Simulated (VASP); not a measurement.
VASP runs on MgTe (zinc blende) share one base input (PBE GGA, plane waves, VASP's PBE PAW potentials (set 64)) and change the settings named in each case.

### INCAR
```
! general
SYSTEM  = MgTe
PREC    = Accurate
ENCUT   = 400
LREAL   = .False.
LASPH   = .True.

! electronic loop
EDIFF   = 1E-6
NELM    = 100
ALGO    = Normal
LMAXMIX = 4

! smearing
ISMEAR  = 0
SIGMA   = 0.05

! functional
GGA     = PE

! ions
ISIF    = 2

! output
LWAVE   = .False.
LCHARG  = .False.
```

POSCAR:
```
MgTe
1
    0.0000000000     3.2100000000     3.2100000000
    3.2100000000     0.0000000000     3.2100000000
    3.2100000000     3.2100000000     0.0000000000
Mg Te
1 1
Direct
  0.0000000000   0.0000000000   0.0000000000
  0.2500000000   0.2500000000   0.2500000000
```

File KPOINTS:
```
Automatic mesh
0
Gamma
7 7 7
0 0 0
```

POTCAR, in this order: Mg Te (PBE.64 set). Program: vasp_std.

```
change        pressure (GPa)  electronic steps
------------  --------------  ----------------
base run                1.52                13
EDIFF = 1E-2            1.66                 8
EDIFF = 1E-3            1.56                 9
EDIFF = 1E-4            1.56                 9
EDIFF = 1E-5            1.50                11
EDIFF = 1E-8            1.52                14
```

The compound is MgTe in the zinc blende structure, whereas wurtzite is the usual form. The cell was not relaxed at this level.
